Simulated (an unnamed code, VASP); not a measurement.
# Cross-check of HfS2 (1T-HfS2 monolayer) between VASP and the unnamed code, part 2 of 2

Wanted: the spread between two codes on one cell, functional and k mesh. Of the first pair: The structure shown is the start of the unnamed-code relaxation below; VASP solves that cell, so the two are compared at the walk's first step.

VASP 6.6.1 and the unnamed code.

So far: Starting point; the unnamed code: relaxation, PBE with D3(BJ); VASP: single point, PBE with D3(BJ), start cell, pair 1.

## (4) Side by side

Known differences besides the potentials themselves: the unnamed code cuts the interaction across the vacuum, VASP repeats the sheet with a dipole correction (LDIPOL); the data sets hold 38 valence electrons in the unnamed code (on its default PAW (the set named soft_2) files) and 22 in VASP; the cutoff is 420 eV in the unnamed code and 400 eV in VASP. Total energies have different zeros and are not compared.

Forces (eV/Å; atoms numbered as in POSCAR):

```
atom       unnamed x, y, z          VASP x, y, z
  S1   0.000, 0.000, 1.748   0.000, 0.000, 1.811
  S2  0.000, 0.000, -1.748  0.000, 0.000, -1.811
 Hf3   0.000, 0.000, 0.000   0.000, 0.000, 0.000
```

The forces differ by 30 meV/Å r.m.s., which is 3.5 % of the r.m.s. force of 0.854 eV/Å (both taken over all components). Where the cell holds vacuum, a pressure given here is an average over it and none of the material.

## (5) Further runs

Further runs change the set-up of one program: the unnamed code's method, potentials or start, or VASP's data sets, cutoff or form of LDA. The table gives that difference for each run.

```
                                                       run  r.m.s. force difference (meV/Å)
                                                  as above                               30
VASP with the data sets S and Hf_sv and a cutoff of 520 eV                               24
```

## (6) the unnamed code: relaxation, PBE with D3(BJ)

This run makes the geometry at which the two programs are then compared.

The structure compared here is the end of the unnamed-code relaxation.

This is the run of step 2 again, met here at its other cell.

## (7) VASP: single point, PBE with D3(BJ), relaxed cell, pair 2

The same cell, functional, mesh and smearing now go to VASP, with its own data sets.

INCAR reads:

```
SYSTEM = HfS2
PREC = Accurate
ENCUT = 400
EDIFF = 1E-06
NELM = 120
ISMEAR = -1
SIGMA = 0.05
LREAL = .FALSE.
ALGO = Normal
GGA = PE
IVDW = 12
NBANDS = 17
LASPH = .TRUE.
LORBIT = 11
LWAVE = .FALSE.
LCHARG = .FALSE.
ISIF = 2
LDIPOL = .TRUE.
IDIPOL = 3
DIPOL = 0.5 0.5 0.5
LVHAR = .TRUE.
GGA_COMPAT = .FALSE.
EFERMI = MIDGAP
NELMDL = -8
```

POSCAR reads:

```
HfS2
1.0
    3.6177710611      0.0000000000      0.0000000000
   -1.8088855306      3.1330816440      0.0000000000
    0.0000000000      0.0000000000     37.4121591923
S Hf
2 1
Direct
    0.6666666667      0.3333333333      0.4610938324
    0.3333333333      0.6666666667      0.5389061676
    0.0000000000      0.0000000000      0.5000000000
```

KPOINTS reads:

```
Automatic mesh
0
Gamma
12 12 1
0 0 0
```

Potentials, in the order of the species: S and Hf_pv (PBE family, release 64).

Run with:

```bash
mpirun -np 1 vasp_std
```

Numbers of over 12 decimals in the logs are rounded to 6 here.

The program printed:

```text
[... set-up lines as in an earlier step ...]
 entering main loop
       N       E                     dE             d eps       ncg     rms          rms(c)
DAV:   1     0.107698443291E+03    0.10770E+03   -0.80101E+03   822   0.719E+02
DAV:   2    -0.999443581048E+01   -0.11769E+03   -0.11281E+03   907   0.153E+02
DAV:   3    -0.245143821280E+02   -0.14520E+02   -0.14479E+02   859   0.567E+01
DAV:   4    -0.247563516165E+02   -0.24197E+00   -0.24116E+00   971   0.924E+00
[...]
DAV:  24    -0.229186877637E+02   -0.53367E-05   -0.14450E-07   670   0.968E-04    0.561E-04
DAV:  25    -0.229186891087E+02   -0.13450E-05   -0.20044E-08   738   0.413E-04    0.916E-04
DAV:  26    -0.229186900224E+02   -0.91372E-06   -0.85961E-09   655   0.267E-04
   1 F= -.23604033E+02 E0= -.23604033E+02  d E =-.310701E-06
```

Parts of OUTCAR (step 7):

```text
 Edisp (eV)   -0.68534

  Total      -0.25384    -0.25384    -0.20782     0.00000     0.00000     0.00000
  in kB      -0.95906    -0.95906    -0.78519     0.00000     0.00000     0.00000
  external pressure =       -0.90 kB  Pullay stress =        0.00 kB

 POSITION                                       TOTAL-FORCE (eV/Angst)
 -----------------------------------------------------------------------------------
      1.80889      1.04436     17.25052         0.000000     -0.000000      0.062471
     -0.00000      2.08872     20.16164        -0.000000      0.000000     -0.062471
      0.00000      0.00000     18.70608        -0.000000      0.000000      0.000000
 -----------------------------------------------------------------------------------
    total drift:                               -0.000000      0.000000      0.000000

  FREE ENERGIE OF THE ION-ELECTRON SYSTEM (eV)
  ---------------------------------------------------
  free  energy   TOTEN  =       -23.6040326990 eV

  energy  without entropy=      -23.6040323883  energy(sigma->0) =      -23.60403254

[... 1 part as in an earlier step ...]

[... 2 further parts left out ...]
[key lines of the parts left out:]
E-fermi :  -4.2521
```

## (8) Comparison

What differs besides the data sets and the points named for the pairs above, as far as they apply: the data sets hold 38 valence electrons in the unnamed code (on its default PAW (the set named soft_2) files) and 22 in VASP. Total energies have different zeros and are not compared.

Both answers:

```
              quantity  unnamed  VASP  difference
gap on the k mesh (eV)   1.209  1.224      -0.015
```

Forces (eV/Å; atoms numbered as in POSCAR):

```
atom       unnamed x, y, z          VASP x, y, z
  S1  0.000, 0.000, -0.001   0.000, 0.000, 0.062
  S2   0.000, 0.000, 0.001  0.000, 0.000, -0.062
 Hf3   0.000, 0.000, 0.000   0.000, 0.000, 0.000
```

The forces differ by 30 meV/Å r.m.s., where the r.m.s. force is 0.000 eV/Å in the unnamed code and 0.029 eV/Å in VASP: the atoms lie near their places of rest in the unnamed code, so a percentage would say little (all taken over all components). A gap on the mesh is an upper bound, since the band edges may lie between its points; neither run holds spin-orbit coupling, which can move the band edges of a compound of Hf. Where the cell holds vacuum, a pressure given here is an average over it and none of the material.

## (9) Results

```yaml
r_m_s_force_difference_single_point_pbe_with_d3_bj_start_cell_pair_1: 3.5 % of the r.m.s. force
r_m_s_force_difference_single_point_pbe_with_d3_bj_relaxed_cell_pair_2: 30 meV/Å
```

**Reading.** The r.m.s. force difference is 30 meV/Å (single point, PBE with D3(BJ), relaxed cell, pair 2), beyond the 12 meV/Å picked in this series as the mark of a large difference. The data sets hold unlike numbers of valence electrons (38 in the unnamed code and 22 in VASP), so part of the differences may come from the potentials. For single point, PBE with D3(BJ), start cell, pair 1, no further run moves any of the tabulated differences by more than a quarter of its size. What causes the difference of the single point, PBE with D3(BJ), relaxed cell, pair 2 pair stays open here. How closely two codes agree says nothing of how well the functional describes the real material.

[Lines on the potential files, build, host, timing and source positions are cut from VASP's logs without a mark.]

[Logs are printed without paths, hosts, clocks, repeated set-up lines and the standing remarks that a program may print on its own settings, such as how far it seeks lower states.]

[Hosts, paths, dates, database ids (printed as entryN), source tags and the programs' standing remarks are cut or masked in the printed files.]

[VASP runs that did not converge can be left out without a line of their own.]
